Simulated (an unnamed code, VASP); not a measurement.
# TiSeS in two plane-wave programs, part 3 of 3

Wanted: the spread between two codes on one cell, functional and k mesh. The cell is taken from a series of runs on this material, whose earlier steps may have relaxed, scaled, displaced or heated it; both programs get it as it stands.

VASP 6.6.1 and the unnamed code.

So far: The starting structure; the unnamed code: zone-centre phonons, PBEsol, pair 1; VASP: zone-centre phonons, PBEsol, pair 1; Comparison.

## 5. The unnamed code: zone-centre phonons, PBEsol, pair 2

Level of this step: the unnamed code beside VASP: Kohn-Sham DFT, plane waves, PBEsol (unnamed code).

Second derivatives magnify differences that forces hide, and they need a tight electronic threshold.

The cell is taken from a series of runs on this material, whose earlier steps may have relaxed, scaled, displaced or heated it; both programs get it as it stands.

input.yaml

```yaml
crystal:
  lattice:
    - [3.5122437427, 0.0, 0.0]
    - [-1.7561218714, 3.0416923054, 0.0]
    - [0.0, 0.0, 30.0]
  atoms:
    - { symbol: Ti, position: [0.0, 0.0, 0.3354549681] }
    - { symbol: S, position: [0.3333333333, 0.6666666667, 0.3785294521] }
    - { symbol: Se, position: [0.6666666667, 0.3333333333, 0.2826822464] }
  periodic: [true, true, false]
kpoints:
  mp_grid: { grid: [15, 15, 1] }
hamiltonian:
  xc: pbesol
  pseudopotentials: { kind: paw, paw: { folder: soft_1 }, xc_functional: pbe }
scf:
  occupations: { method: methfessel_paxton, width: 0.2 }
output:
  eigenvalues: true
phonons:
  method: dfpt
```

The run is started by

```bash
> dft run input.yaml --threads 8 --pin off --max-ram 16384MiB --backend cpu --events-out ev --progress --plain --runs-dir out
```

Numbers of over 12 decimals in the logs are rounded to 6 here.

Output:

```text
[...]
Crystal: 3 atoms, lattice volume = 320.495 Å³
Basis set: ecut = 420 eV, 6227 PW (Γ), exchange–correlation on 48×48×432 points (8 copies of the dense FFT grid, shifted against one another)
Bands: 21, of which v1, the nominal top of the filled ones, is band 17 counted from 1 (16 counted from 0)
Symmetry: 6 space group operations
k-points: 64 of 225 (irreducible under 2 space group operations, time reversal used)
[...]
k-point 2: bands = [... 13 lower, -8.3623, -6.7989, -6.5028, -6.0617, -5.0105, -4.4732, -4.1242, -2.6171]
  k-point 63: bands = [... 13 lower, -8.6481, -8.4138, -7.8314, -7.1614, -4.7729, -4.1885, -4.0697, -2.8610]
[...]
ASR residual: 5.481e-5 → 0.000e0 eV/Å²; symmetrization residual: 2.274e-5 eV/Å²
  ASR residual per site (eV/Å²): 5.48e-5 4.00e-5 2.99e-5
  Γ frequencies (cm⁻¹): 0.00 0.00 0.00 130.32 130.32 229.02 229.02 240.56 344.45
[...]
[key lines of the parts left out:]
SCF converged after 14 iterations
Free energy (F): -8786.659298 eV
Fermi energy:    -5.475364 eV
```

The job ended after 37 s (8 threads of Intel Xeon Platinum 8581C at 2.10GHz (Emerald Rapids), shared host; peak memory 2 GiB).

## 6. VASP: zone-centre phonons, PBEsol, pair 2

The same cell, functional, mesh and smearing now go to VASP, with its own data sets.

INCAR

```
SYSTEM = TiSeS
PREC = Accurate
ENCUT = 500
EDIFF = 1E-08
NELM = 120
ISMEAR = 1
SIGMA = 0.2
LREAL = .FALSE.
ALGO = Normal
GGA = PS
NBANDS = 18
LASPH = .TRUE.
LORBIT = 11
LWAVE = .FALSE.
LCHARG = .FALSE.
ISIF = 2
IBRION = 8
GGA_COMPAT = .FALSE.
NELMDL = -8
KPAR = 2
```

POSCAR

```
TiSeS
1.0
    3.5122437427      0.0000000000      0.0000000000
   -1.7561218714      3.0416923054      0.0000000000
    0.0000000000      0.0000000000     30.0000000000
Ti S Se
1 1 1
Direct
    0.0000000000      0.0000000000      0.3354549681
    0.3333333333      0.6666666667      0.3785294521
    0.6666666667      0.3333333333      0.2826822464
```

KPOINTS

```
Automatic mesh
0
Gamma
15 15 1
0 0 0
```

The projector-augmented-wave data sets are Ti_sv, S and Se (PBE family, release 64).

The run is started by

```bash
> mpirun -np 2 vasp_std
```

Output:

```text
[banner, memory and clock lines left out]
running    2 mpi-ranks, on    1 nodes
[...]
[... a notice as in an earlier step ...]

 LDA part: xc-table for (Slater+PW92), standard interpolation
 POSCAR, INCAR and KPOINTS ok, starting setup
[...]
entering main loop
       N       E                     dE             d eps       ncg     rms          rms(c)
DAV:   1     0.173787220582E+03    0.17379E+03   -0.10480E+04  1196   0.969E+02
DAV:   2     0.303583708539E+01   -0.17075E+03   -0.16658E+03  1278   0.237E+02
DAV:   3    -0.225267343466E+02   -0.25563E+02   -0.25395E+02  1688   0.860E+01
DAV:   4    -0.236880333911E+02   -0.11613E+01   -0.11591E+01  1326   0.180E+01
[...]
DAV:  32    -0.202045695521E+02   -0.50112E-07    0.28750E-10   716   0.101E-04    0.308E-05
DAV:  33    -0.202045695806E+02   -0.28561E-07    0.38298E-10   748   0.532E-05    0.244E-05
DAV:  34    -0.202045695861E+02   -0.54956E-08    0.48804E-10   634   0.439E-05
   1 F= -.20204570E+02 E0= -.20206032E+02  d E =0.438589E-02
[...]
RMM:  14    -0.757313594282E-01    0.13155E-07   -0.13075E-08 10983   0.114E-04    0.548E-06
RMM:  15    -0.757313765794E-01   -0.17151E-07    0.12537E-09 10984   0.727E-05    0.309E-06
RMM:  16    -0.757313814629E-01   -0.48835E-08   -0.98787E-09 11114   0.483E-05    0.173E-06
 first order change of Fermi-energy   0.45355E-03
 force on displaced ion       3 direction 1 :  -2.960  -0.000  -0.002
 Linear response progress:
  Degree of freedom:   6/  6
       N       E                     dE             d eps       ncg     rms          rms(c)
RMM:   1    -0.129014285934E+00   -0.12901E+00   -0.32281E-03  2373   0.150E+00
RMM:   2    -0.122517750218E+00    0.64965E-02   -0.49814E-03  1950   0.368E-01    0.106E-01
RMM:   3    -0.122719726894E+00   -0.20198E-03   -0.88286E-04  2037   0.151E-01    0.836E-02
RMM:   4    -0.122833490639E+00   -0.11376E-03   -0.38212E-04  2061   0.133E-01    0.571E-02
[...]
RMM:  18    -0.122890185626E+00   -0.19712E-07   -0.28807E-08  2334   0.633E-05    0.861E-06
RMM:  19    -0.122890196208E+00   -0.10582E-07   -0.31433E-08  2407   0.429E-05    0.112E-05
RMM:  20    -0.122890202573E+00   -0.63655E-08   -0.98803E-08  2217   0.374E-05    0.532E-06
 first order change of Fermi-energy  -0.14836E+00
 force on displaced ion       3 direction 3 :  -0.000  -0.000  -8.931
 Linear response finished
```

From OUTCAR (step 6):

```text
  Total       -1.5017811     -1.5017811      0.0421694      0.0000000     -0.0000000      0.0000000
  in kB       -7.5075120     -7.5075120      0.2108080      0.0000000     -0.0000000      0.0000000
  external PRESSURE =      -4.9347387 kB  Pullay stress =       0.0000000 kB

 POSITION                                       TOTAL-FORCE (eV/Angst)
 -----------------------------------------------------------------------------------
      0.00000      0.00000     10.06365        -0.000000     -0.000000      0.005557
     -0.00000      2.02779     11.35588         0.000000     -0.000000      0.018657
      1.75612      1.01390      8.48047         0.000000      0.000000     -0.024214
 -----------------------------------------------------------------------------------
    total drift:                               -0.000000     -0.000000      0.000278

[... 2 further parts left out ...]
```

## 7. Differences

What differs besides the data sets and the points named for the pairs above, as far as they apply: the data sets hold 34 valence electrons in the unnamed code (on its PAW soft_1 files) and 24 in VASP. Total energies have different zeros and are not compared.

Compared:

| quantity | unnamed code | VASP | difference |
| --- | --- | --- | --- |
| optical mode 1 to 2 (cm⁻¹) | 130.3 | 131.7 | -1.04 % |
| optical mode 3 to 4 (cm⁻¹) | 229.0 | 229.7 | -0.28 % |
| optical mode 5 (cm⁻¹) | 240.6 | 240.8 | -0.12 % |
| optical mode 6 (cm⁻¹) | 344.4 | 344.6 | -0.05 % |

Modes are paired by rising frequency, not by their patterns, so a pair may set unlike modes beside each other; they are those without the splitting of longitudinal modes. Where the cell holds vacuum, a pressure given here is an average over it and none of the material.

## 8. Results

| Property | Result |
| --- | --- |
| r.m.s. difference of the optical zone-centre modes, each program's sorted by frequency (zone-centre phonons, PBEsol, pair 1) | 0.72 cm⁻¹ |
| difference in optical mode 1 (zone-centre phonons, PBEsol, pair 1) | -1.0 % |
| r.m.s. difference of the optical zone-centre modes, each program's sorted by frequency (zone-centre phonons, PBEsol, pair 2) | 0.89 cm⁻¹ |
| difference in optical mode 1 to 2 (zone-centre phonons, PBEsol, pair 2) | -1.0 % |

The r.m.s. difference of the optical zone-centre modes, each program's sorted by frequency is 0.72 cm⁻¹ (zone-centre phonons, PBEsol, pair 1). The data sets hold unlike numbers of valence electrons (34 in the unnamed code and 24 in VASP), so part of the differences may come from the potentials. Among the rows given in per cent, the largest difference of the zone-centre phonons, PBEsol, pair 1 pair is in optical mode 1, -1.0 %. Among the rows given in per cent, the largest difference of the zone-centre phonons, PBEsol, pair 2 pair is in optical mode 1 to 2, -1.0 %. How closely two codes agree says nothing of how well the functional describes the real material.

[Lines on the potential files, build, host, timing and source positions are cut from VASP's logs without a mark.]

[Logs are printed without paths, hosts, clocks, repeated set-up lines and the standing remarks that a program may print on its own settings, such as how far it seeks lower states.]

[Hosts, paths, dates, database ids (printed as entryN), source tags and the programs' standing remarks are cut or masked in the printed files.]

[VASP runs that did not converge can be left out without a line of their own.]
